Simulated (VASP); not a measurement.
# SbWN (R3m) in VASP: further runs

One crystal, SbWN, is run at these levels: PBE+D3(BJ); tasks: single point.

Everything below comes from runs of VASP 6.6.1. Logs are shortened: lines on timing, memory, paths and dates and some standing lists are left out, and cuts for length are marked.

## 1. The structure

It takes space group R3m (No. 160, trigonal). Conventional cell: a = 3.390 Å, b = 3.390 Å, c = 14.915 Å, α = 90.00°, β = 90.00°, γ = 120.00°. Sb (site symmetry 3m) has 4 W at 2.80 to 2.92 Å and 3 N at 3.10 Å as nearest neighbours. W (site symmetry 3m) has 3 N at 1.97 Å as nearest neighbours. N (site symmetry 3m) has 3 W at 1.97 Å as nearest neighbours.

The cell comes from a database or a generator and needn't be the stable form of this composition.

## 2. Single point, PBE+D3(BJ)

Input file INCAR:

```
SYSTEM = SbWN
PREC = Accurate ; ENCUT = 520
EDIFF = 1E-7 ; ISMEAR = 0
SIGMA = 0.1 ; LREAL = .FALSE.
LASPH = .TRUE. ; NELM = 100
ALGO = Fast ; ISIF = 2
LWAVE = .FALSE. ; LCHARG = .TRUE.
GGA = PE ; IVDW = 12
LELF = .TRUE. ; LVHAR = .TRUE.
NBANDS = 19
```

Input file KPOINTS:

```
regular mesh
0
G
  15 15 15
  0 0 0
```

Input file POSCAR:

```
SbWN
1.0
    1.6951837796      0.9787148115      4.9716369928
   -1.6951837796      0.9787148115      4.9716369928
    0.0000000000     -1.9574296230      4.9716369928
Sb W N
1 1 1
Direct
    0.2310437419      0.2310437419      0.2310437419
    0.0432034029      0.0432034029      0.0432034029
    0.7257528553      0.7257528553      0.7257528553
```

Potentials or basis: VASP PAW PBE potentials, release 64 (Sb, W_sv, N).

Run with:

```sh
$ cat potpaw_PBE.64/Sb/POTCAR potpaw_PBE.64/W_sv/POTCAR potpaw_PBE.64/N/POTCAR > POTCAR
$ mpirun -np 1 vasp_std > vasp.out
```

OUTCAR:

```text
SYSTEM = SbWN
   PREC = Accurate
   ENCUT = 520
   EDIFF = 1E-7
   ISMEAR = 0
   LREAL = .FALSE.
   LASPH = .TRUE.
   NELM = 100
   ISIF = 2
   GGA = PE
   IVDW = 12
 IVDW          = 12

 ion  position               nearest neighbor table
   1  0.231  0.231  0.231-   2 2.80   2 2.92   2 2.92   2 2.92
   2  0.043  0.043  0.043-   3 1.97   3 1.97   3 1.97   1 2.80   1 2.92   1 2.92   1 2.92
   3  0.726  0.726  0.726-   2 1.97   2 1.97   2 1.97

  LATTYP: Found a trigonal (rhomboedric) cell.
 ALAT       =     5.3430988309
 COS(alpha) =     0.7986845263

  Lattice vectors:

 A1 = (   1.6951837796,   0.9787148115,   4.9716369928)
 A2 = (  -1.6951837796,   0.9787148115,   4.9716369928)
 A3 = (   0.0000000000,  -1.9574296230,   4.9716369928)

Analysis of symmetry for initial positions (statically):
=====================================================================
 Subroutine PRICEL returns:
 Original cell was already a primitive cell.

 Routine SETGRP: Setting up the symmetry group for a
 trigonal (rhombohedral) supercell.

 Subroutine GETGRP returns: Found  6 space group operations
 (whereof  6 operations were pure point group operations)
 out of a pool of 12 trial point group operations.

The static configuration has the point symmetry C_3v.

Analysis of symmetry for dynamics (positions and initial velocities):
=====================================================================
 Subroutine PRICEL returns:
 Original cell was already a primitive cell.

 Routine SETGRP: Setting up the symmetry group for a
 trigonal (rhombohedral) supercell.

 Subroutine GETGRP returns: Found  6 space group operations
 (whereof  6 operations were pure point group operations)
 out of a pool of 12 trial point group operations.

The dynamic configuration has the point symmetry C_3v.

 Subroutine INISYM returns: Found  6 space group operations
 (whereof  6 operations are pure point group operations),
 and found     1 'primitive' translations

----------------------------------------------------------------------------------------

                                     Primitive cell

  volume of cell :      49.4907

  direct lattice vectors                    reciprocal lattice vectors
     1.695183780  0.978714811  4.971636993     0.294953271  0.170291350  0.067046998
    -1.695183780  0.978714811  4.971636993    -0.294953271  0.170291350  0.067046998
     0.000000000 -1.957429623  4.971636993     0.000000000 -0.340582700  0.067046998

  length of vectors
     5.343098831  5.343098831  5.343098831     0.347119397  0.347119397  0.347119397

  position of ions in fractional coordinates (direct lattice)
     0.231043742  0.231043742  0.231043742
     0.043203403  0.043203403  0.043203403
     0.725752855  0.725752855  0.725752855

  ion indices of the primitive-cell ions
   primitive index   ion index
                 1           1
                 2           2
                 3           3

----------------------------------------------------------------------------------------

 KPOINTS: regular mesh

Automatic generation of k-mesh.
 Grid dimensions read from file:
 generate k-points for:   15   15   15

 Generating k-lattice:

  Cartesian coordinates                     Fractional coordinates (reciprocal lattice)
     0.019663551  0.011352757  0.004469800     0.066666667  0.000000000 -0.000000000
    -0.019663551  0.011352757  0.004469800     0.000000000  0.066666667 -0.000000000
     0.000000000 -0.022705513  0.004469800    -0.000000000 -0.000000000  0.066666667

  Length of vectors
     0.023141293  0.023141293  0.023141293

  Shift w.r.t. Gamma in fractional coordinates (k-lattice)
     0.000000000  0.000000000  0.000000000

 Subroutine IBZKPT returns following result:
 ===========================================

 Found    344 irreducible k-points:

 Following reciprocal coordinates:
            Coordinates               Weight
  0.000000  0.000000  0.000000      1.000000
  0.066667  0.000000  0.000000      6.000000
  0.133333  0.000000  0.000000      6.000000
  0.200000  0.000000 -0.000000      6.000000
  0.266667  0.000000  0.000000      6.000000
  0.333333 -0.000000  0.000000      6.000000
[... 16 lines left out ...]
  0.133333  0.133333  0.000000      6.000000
  0.200000  0.133333 -0.000000     12.000000
 [... further k-points ...]
   k-points           NKPTS =    344   k-points in BZ     NKDIM =    344   number of bands    NBANDS=     19
   number of dos      NEDOS =    301   number of ions     NIONS =      3
   total plane-waves  NPLWV =  64000
   dimension x,y,z NGX =    40 NGY =   40 NGZ =   40
   dimension x,y,z NGXF=    80 NGYF=   80 NGZF=   80
   ions per type =               1   1   1
   NGX,Y,Z   is equivalent  to a cutoff of  12.45, 12.45, 12.45 a.u.
   NGXF,Y,Z  is equivalent  to a cutoff of  24.89, 24.89, 24.89 a.u.
 SYSTEM =  SbWN
   PREC   = accura    normal or accurate (medium, high low for compatibility)
   ISTART =      0    job   : 0-new  1-cont  2-samecut
   ICHARG =      2    charge: 1-file 2-atom 10-const
   ISPIN  =      1    spin polarized calculation?
   LNONCOLLINEAR =      F non collinear calculations
   LSORBIT =      F    spin-orbit coupling
   LASPH  =      T    aspherical Exc in radial PAW
   ENCUT  =  520.0 eV  38.22 Ry    6.18 a.u.   9.93  9.93  9.93*2*pi/ulx,y,z
   NELM   =    100;   NELMIN=  2; NELMDL= -5     # of ELM steps
   EDIFF  = 0.1E-06   stopping-criterion for ELM
   LREAL  =      F    real-space projection
   EDIFFG = 0.1E-05   stopping-criterion for IOM
   NSW    =      0    number of steps for IOM
   IBRION =     -1    ionic relax: 0-MD 1-quasi-New 2-CG
   NFREE  =      0    steps in history (QN), initial steepest desc. (CG)
   ISIF   =      2    stress and relaxation
   ISYM   =      2    0-nonsym 1-usesym 2-fastsym
   POTIM  = 0.5000    time-step for ionic-motion
   TEBEG  =    0.0;   TEEND  =   0.0 temperature during run
   PSTRESS=    0.0 pullay stress
   NELECT =      24.0000    total number of electrons
   NUPDOWN=      -1.0000    fix difference up-down
   EMIN   =  10.00;   EMAX   =-10.00  energy-range for DOS
   EFERMI =   0.00;   METHOD = LEGACY
   ISMEAR =     0;   SIGMA  =   0.10  broadening in eV -4-tet -1-fermi 0-gaus
   EFERMI_NEDOS =   21; number of points for ismear=-14 and -15
   IALGO  =     68    algorithm
   IMIX   =      4    mixing-type and parameters
     AMIX     =   0.40;   BMIX     =  1.00
     AMIX_MAG =   1.60;   BMIX_MAG =  1.00
  volume/ion in A,a.u.               =      16.50       111.33
  Fermi-wavevector in a.u.,A,eV,Ry     =   1.286187  2.430541 22.507797  1.654276
  Thomas-Fermi vector in A             =   2.418276
   LORBIT       =      0    0 simple, 1 ext, 2 COOP (PROOUT), +10 PAW based schemes
   GGA     = PE    functional components
   LHFCALC =     F    Hartree Fock is set to
   AEXX    =    0.0000 exact exchange contribution
   IVDW    =    12    specifies the selected vdW correction
   LEPSILON=     F    determine dielectric tensor
   LRPA    =     F    only Hartree local field effects (RPA)
 non-spin polarized calculation
 RMM-DIIS sequential band-by-band and
 Gauss-broadening in eV      SIGMA  =   0.10
  energy-cutoff  :      520.00
  volume of cell :       49.49
 maximum number of plane-waves:      1353
   NGX = 19   NGY = 19   NGZ = 19

 number of electron      24.0000000 magnetization

 Free energy of the ion-electron system (eV)
  ---------------------------------------------------
  ext. energy  EPLUGINS =         0.00000000
  ---------------------------------------------------
  free energy    TOTEN  =       -25.06995831 eV

  energy without entropy =      -25.06345457  energy(sigma->0) =      -25.06670644

 E-fermi :   9.3038     XC(G=0): -11.5541

 val. band max:        9.2993340245   @ k =  -0.2667   0.2667   0.1333
 cond. band min:       9.3096536863   @ k =  -0.1333  -0.4667   0.0667
 fundamental gap:      0.0103196618
 Fermi energy:         9.3037541450

 k-point     1 :       0.0000    0.0000    0.0000
  band No.  band energies     occupation
      1     -65.3253      2.00000
      2     -29.6071      2.00000
      3     -29.6071      2.00000
      4     -29.4743      2.00000
      5      -7.2982      2.00000
      6      -1.9382      2.00000
[... 11 lines left out ...]
     18      16.3681      0.00000
     19      18.8511      0.00000

 k-point     2 :       0.0667    0.0000    0.0000
  band No.  band energies     occupation
      1     -65.3250      2.00000
      2     -29.6176      2.00000
      3     -29.6095      2.00000
      4     -29.4732      2.00000
      5      -7.2383      2.00000
      6      -1.8914      2.00000
[... 11 lines left out ...]
     18      16.1678      0.00000
     19      18.5841      0.00000

 k-point     3 :       0.1333    0.0000    0.0000
  band No.  band energies     occupation
      1     -65.3240      2.00000
      2     -29.6474      2.00000
      3     -29.6165      2.00000
      4     -29.4701      2.00000
      5      -7.0687      2.00000
      6      -1.7527      2.00000
[... 11 lines left out ...]
     18      15.6785      0.00000
     19      17.8383      0.00000

 k-point     4 :       0.2000    0.0000   -0.0000
  band No.  band energies     occupation
      1     -65.3225      2.00000
      2     -29.6908      2.00000
      3     -29.6268      2.00000
      4     -29.4655      2.00000
      5      -6.8191      2.00000
      6      -1.5246      2.00000
[... 407 lines left out ...]
     18      15.7812      0.00000
     19      18.4336      0.00000

 k-point    23 :       0.1333    0.1333    0.0000
  band No.  band energies     occupation
      1     -65.3240      2.00000
      2     -29.6473      2.00000
      3     -29.6166      2.00000
      4     -29.4701      2.00000
      5      -7.0625      2.00000
      6      -1.7637      2.00000
[... 11 lines left out ...]
     18      15.7150      0.00000
     19      17.8976      0.00000

 k-point    24 :       0.2000    0.1333   -0.0000
  band No.  band energies     occupation
      1     -65.3231      2.00000
      2     -29.6731      2.00000
      3     -29.6241      2.00000
      4     -29.4673      2.00000
      5      -6.9050      2.00000
      6      -1.6279      2.00000
[... 11 lines left out ...]
     18      15.3254      0.00000
     19      17.9770      0.00000

 [... further k-points ...]

------------------------ aborting loop because EDIFF is reached ----------------------------------------

 Edisp (eV)   -1.32838

 E8    (eV) :    -0.6073

  FORCE on cell =-STRESS in cart. coord.  units (eV):
  Direction    XX          YY          ZZ          XY          YZ          ZX
  --------------------------------------------------------------------------------------
  -------------------------------------------------------------------------------------
  Total       0.27965     0.27965    -0.03443     0.00000     0.00000     0.00000
  in kB       9.05326     9.05326    -1.11454     0.00000     0.00000     0.00000
  external pressure =        5.66 kB  Pullay stress =        0.00 kB

 VOLUME and BASIS-vectors are now :
 -----------------------------------------------------------------------------
  energy-cutoff  :      520.00
  volume of cell :       49.49
      direct lattice vectors                 reciprocal lattice vectors
     1.695183780  0.978714811  4.971636993     0.294953271  0.170291350  0.067046998
    -1.695183780  0.978714811  4.971636993    -0.294953271  0.170291350  0.067046998
     0.000000000 -1.957429623  4.971636993     0.000000000 -0.340582700  0.067046998

 POSITION                                       TOTAL-FORCE (eV/Angst)
 -----------------------------------------------------------------------------------
      0.00000      0.00000      3.44600         0.000000     -0.000000     -0.007998
      0.00000      0.00000      0.64437         0.000000      0.000000     -0.023942
      0.00000      0.00000     10.82454         0.000000      0.000000      0.031940
 -----------------------------------------------------------------------------------
    total drift:                                0.000000      0.000000      0.000035

  FREE ENERGIE OF THE ION-ELECTRON SYSTEM (eV)
  ---------------------------------------------------
  free  energy   TOTEN  =       -26.3983417828 eV

  energy  without entropy=      -26.3918380417  energy(sigma->0) =      -26.39508991
```

Run time: 5.4 min. Hardware: 1 thread of Intel Xeon 6975P-C (Granite Rapids), shared host; peak memory 0.52 GiB.

Results:

| Quantity | Value |
| --- | --- |
| Free energy | -26.3983 eV |
| Pressure | 0.6 GPa |
| Largest force | 0.032 eV/Å |
| Band gap on the k mesh | none (metal or under the smearing width) |
| Dispersion energy per atom | -0.443 eV |

Forces in eV/Å, atoms in the order of the input:
```
Sb   0.000  0.000 -0.008
W    0.000  0.000 -0.024
N    0.000  0.000  0.032
```

Caveat: pairwise dispersion overbinds metals, which lowers pressure and volume.

(Continued in part 2 of 2.)
